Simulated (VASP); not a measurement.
Level of theory: PBE GGA, VASP's PBE PAW potentials (set 64) (plane waves; VASP 6.6.1).

VASP input:

### KPOINTS
```
Regular mesh
0
gamma
  10 10 10
```

### POSCAR
```
K
1
   -2.7192000000     2.6400000000     2.7192000000
    2.7192000000    -2.6400000000     2.7192000000
    2.7192000000     2.6400000000    -2.7192000000
K
1
Direct
  0.0000000000   0.0000000000   0.0000000000
```

### INCAR
```
ALGO = Normal
EDIFF = 1E-7
ENCUT = 480
GGA = PE
ISIF = 2
ISMEAR = 1
LASPH = .True.
LCHARG = .False.
LREAL = .False.
LWAVE = .False.
NELM = 100
PREC = Accurate
SIGMA = 0.1
SYSTEM = K
```

POTCAR, in this order: K_sv (PBE.64 set). Program: vasp_std.

Problem. Predict the energy per atom (σ→0), band gap (on the k-mesh).

Solution. 
- energy per atom (σ→0) = -1.042 eV/atom
- band gap (on the k-mesh) = none (metal, semimetal or under 0.01 eV)

OSZICAR:
```
...
DAV:   5    -0.104097713722E+01   -0.30200E-03   -0.30182E-03  2824   0.252E-01    0.186E+00
DAV:   6    -0.104131040887E+01   -0.33327E-03   -0.12384E-03  2696   0.262E-01    0.114E+00
DAV:   7    -0.104178244515E+01   -0.47204E-03   -0.27245E-03  2568   0.396E-01    0.503E-02
DAV:   8    -0.104185182385E+01   -0.69379E-04   -0.11213E-04  2520   0.144E-01    0.176E-02
DAV:   9    -0.104186371888E+01   -0.11895E-04   -0.12687E-05  2608   0.293E-02    0.645E-03
DAV:  10    -0.104186280455E+01    0.91434E-06   -0.21268E-06  2728   0.137E-02    0.102E-03
DAV:  11    -0.104186280863E+01   -0.40812E-08   -0.39166E-08  2048   0.223E-03
   1 F= -.10418628E+01 E0= -.10416391E+01  d E =-.671137E-03
```

The compound is K in the bcc structure. This cell was strained or had an atom moved on purpose.
